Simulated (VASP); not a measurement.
# Re in VASP: single point with LDA

Aim: the single point of Re with LDA.

Program: VASP 6.6.1. These are calculated values, not measurements. Logs are shortened: lines on timing, memory, paths and dates and some standing lists are left out, and cuts for length are marked.

## 1. The cell of the first run

The cell holds a slab with vacuum, 1 atom: a = 2.603 Å, b = 2.603 Å, c = 14.000 Å, α = 90.00°, β = 90.00°, γ = 90.00°.

## 2. Single point, LDA, collinear spin

File INCAR:

```
SYSTEM = Re
  PREC = Accurate
  ENCUT = 520
  EDIFF = 1E-7
  ISMEAR = -1
  SIGMA = 0.1
  LREAL = .FALSE.
  LASPH = .TRUE.
  NELM = 150
  ALGO = Normal
  ISIF = 2
  LWAVE = .FALSE.
  LCHARG = .FALSE.
  ISPIN = 2
  MAGMOM = 0.562
  LORBIT = 11
  NUPDOWN = 0.562
  LMAXMIX = 4
  GGA = CA
  NBANDS = 14
```

File KPOINTS:

```
regular mesh
0
G
  21 21 1
  0 0 0
```

File POSCAR:

```
Re
1.0
    2.6030000000      0.0000000000      0.0000000000
    0.0000000000      2.6030000000      0.0000000000
    0.0000000000      0.0000000000     14.0000000000
Re
1
Direct
    0.0000000000      0.0000000000      0.5000000000
```

Potentials or basis: VASP PAW LDA potentials, release 64 (Re).

The run is started by

```sh
$ cat potpaw_LDA.64/Re/POTCAR > POTCAR
$ mpirun -np 1 vasp_std > vasp.out
```

OUTCAR:

```text
SYSTEM = Re
   PREC = Accurate
   ENCUT = 520
   EDIFF = 1E-7
   ISMEAR = -1
   LREAL = .FALSE.
   LASPH = .TRUE.
   NELM = 150
   ISIF = 2
   ISPIN = 2
   LORBIT = 11
   NUPDOWN = 0.562
   GGA = CA

 ion  position               nearest neighbor table
   1  0.000  0.000  0.500-

  LATTYP: Found a simple tetragonal cell.
 ALAT       =     2.6030000000
 C/A-ratio  =     5.3784095275

  Lattice vectors:

 A1 = (   2.6030000000,   0.0000000000,   0.0000000000)
 A2 = (   0.0000000000,   2.6030000000,   0.0000000000)
 A3 = (   0.0000000000,   0.0000000000,  14.0000000000)

Analysis of symmetry for initial positions (statically):
=====================================================================
 Subroutine PRICEL returns:
 Original cell was already a primitive cell.

 Routine SETGRP: Setting up the symmetry group for a
 simple tetragonal supercell.

 Subroutine GETGRP returns: Found 16 space group operations
 (whereof 16 operations were pure point group operations)
 out of a pool of 16 trial point group operations.

The static configuration has the point symmetry D_4h.

Analysis of symmetry for dynamics (positions and initial velocities):
=====================================================================
 Subroutine PRICEL returns:
 Original cell was already a primitive cell.

 Routine SETGRP: Setting up the symmetry group for a
 simple tetragonal supercell.

 Subroutine GETGRP returns: Found 16 space group operations
 (whereof 16 operations were pure point group operations)
 out of a pool of 16 trial point group operations.

The dynamic configuration has the point symmetry D_4h.

Analysis of structural, dynamic, and magnetic symmetry:
=====================================================================
 Subroutine PRICEL returns:
 Original cell was already a primitive cell.

 Routine SETGRP: Setting up the symmetry group for a
 simple tetragonal supercell.

 Subroutine GETGRP returns: Found 16 space group operations
 (whereof 16 operations were pure point group operations)
 out of a pool of 16 trial point group operations.

The overall configuration has the point symmetry D_4h.

 Subroutine INISYM returns: Found 16 space group operations
 (whereof 16 operations are pure point group operations),
 and found     1 'primitive' translations

----------------------------------------------------------------------------------------

                                     Primitive cell

  volume of cell :      94.8585

  direct lattice vectors                    reciprocal lattice vectors
     2.603000000  0.000000000  0.000000000     0.384172109  0.000000000  0.000000000
[... 125 lines left out ...]
  ---------------------------------------------------
  ext. energy  EPLUGINS =         0.00000000
  ---------------------------------------------------
  free energy    TOTEN  =       -10.12431016 eV

  energy without entropy =      -10.07137118  energy(sigma->0) =      -10.09784067

 E-fermi :  -3.6999     XC(G=0):  -3.6951

 val. band max:       -3.4893784026   @ k =   0.3810   0.0476   0.0000
 cond. band min:      -3.6881248350   @ k =   0.1429   0.0000   0.0000
 fundamental gap:     -0.1987464324
 Fermi energy:        -3.4751741751

 spin component 1

 k-point     1 :       0.0000    0.0000    0.0000
  band No.  band energies     occupation
      1     -10.2112      1.00000
      2      -8.0085      1.00000
      3      -5.5220      1.00000
      4      -2.7398      0.00064
      5      -1.6790      0.00000
      6      -1.6790      0.00000
      7       0.0477      0.00000
      8       1.7811      0.00000
      9       2.7118      0.00000
     10       3.4232      0.00000
     11       6.0504      0.00000
     12       7.3010      0.00000
     13      10.9936      0.00000
     14      12.8415      0.00000
[... 379 lines left out ...]
      3      -4.9389      1.00000
      4      -4.4881      0.99996
      5      -2.2342      0.00000
      6      -1.5872      0.00000
      7       0.1342      0.00000
      8       2.7241      0.00000
      9       3.9574      0.00000
     10       4.3437      0.00000
     11       7.3268      0.00000
     12       8.1052      0.00000
     13      10.3525      0.00000
     14      12.2797      0.00000

 [... further k-points ...]

 spin component 2

 k-point     1 :       0.0000    0.0000    0.0000
  band No.  band energies     occupation
      1     -10.0696      1.00000
      2      -7.8519      1.00000
      3      -5.0578      1.00000
      4      -2.5162      0.00001
      5      -1.4015      0.00000
      6      -1.4015      0.00000
      7       0.2371      0.00000
      8       1.8288      0.00000
      9       2.7466      0.00000
     10       3.4825      0.00000
     11       6.0962      0.00000
     12       7.3834      0.00000
     13      11.0582      0.00000
     14      12.9296      0.00000
[... 379 lines left out ...]
      3      -4.4594      0.99950
      4      -4.2425      0.99562
      5      -1.9620      0.00000
      6      -1.4063      0.00000
      7       0.3729      0.00000
      8       2.7755      0.00000
      9       4.0075      0.00000
     10       4.4005      0.00000
     11       7.3836      0.00000
     12       8.1873      0.00000
     13      10.5396      0.00000
     14      12.3435      0.00000

 [... further k-points ...]

------------------------ aborting loop because EDIFF is reached ----------------------------------------

  FORCE on cell =-STRESS in cart. coord.  units (eV):
  Direction    XX          YY          ZZ          XY          YZ          ZX
  --------------------------------------------------------------------------------------
  -------------------------------------------------------------------------------------
  Total       -6.3556913     -6.3556913     -0.0111017      0.0000000      0.0000000      0.0000000
  in kB     -107.3487539   -107.3487539     -0.1875095      0.0000000      0.0000000      0.0000000
  external PRESSURE =     -71.6283391 kB  Pullay stress =       0.0000000 kB

 VOLUME and BASIS-vectors are now :
 -----------------------------------------------------------------------------
  energy-cutoff  :      520.00
  volume of cell :       94.86
      direct lattice vectors                 reciprocal lattice vectors
     2.603000000  0.000000000  0.000000000     0.384172109  0.000000000  0.000000000
     0.000000000  2.603000000  0.000000000     0.000000000  0.384172109  0.000000000
     0.000000000  0.000000000 14.000000000     0.000000000  0.000000000  0.071428571

 POSITION                                       TOTAL-FORCE (eV/Angst)
 -----------------------------------------------------------------------------------
      0.00000      0.00000      7.00000         0.000000      0.000000      0.000000
 -----------------------------------------------------------------------------------
    total drift:                               -0.000000      0.000000      0.000000

  FREE ENERGIE OF THE ION-ELECTRON SYSTEM (eV)
  ---------------------------------------------------
  free  energy   TOTEN  =       -10.1243101644 eV

  energy  without entropy=      -10.0713711802  energy(sigma->0) =      -10.09784067

 total charge

# of ion       s       p       d       tot
------------------------------------------
    1        0.599   0.320   4.730   5.649

 magnetization (x)

# of ion       s       p       d       tot
------------------------------------------
    1        0.037   0.014   0.407   0.458
```

OSZICAR:

```text
N       E                     dE             d eps       ncg     rms          rms(c)
DAV:   1     0.285159413995E+02    0.28516E+02   -0.21307E+03  3840   0.332E+02
DAV:   2    -0.855580981123E+01   -0.37072E+02   -0.30858E+02  5512   0.114E+02
DAV:   3    -0.106432527227E+02   -0.20874E+01   -0.20376E+01  5574   0.284E+01
[... 15 lines left out ...]
DAV:  19    -0.101243056738E+02   -0.48207E-05   -0.27339E-08  4110   0.583E-04    0.552E-04
DAV:  20    -0.101243092789E+02   -0.36051E-05   -0.29276E-08  3978   0.775E-04    0.208E-04
DAV:  21    -0.101243098572E+02   -0.57832E-06   -0.27811E-09  4224   0.177E-04    0.577E-05
DAV:  22    -0.101243100764E+02   -0.21913E-06   -0.13113E-09  4150   0.120E-04    0.653E-05
DAV:  23    -0.101243101644E+02   -0.88049E-07   -0.61585E-10  4028   0.661E-05
   1 F= -.10124310E+02 E0= -.10097841E+02  d E =-.529390E-01  mag=     0.5620
```

It took 3.7 min on 1 thread of AMD EPYC 7R43 (Zen 3), shared host; peak memory 0.23 GiB.

What came out:

| Property | Result |
| --- | --- |
| Free energy | -10.1243 eV |
| Net moment | 0.56 μB per cell |
| Site moments | Re +0.46 μB |
| Valence electrons inside the program's atomic spheres | Re 5.65 |

Caveat: spin-orbit coupling is left out, which moves the levels of the heavy elements; the total moment is fixed, so each spin has its own Fermi level.
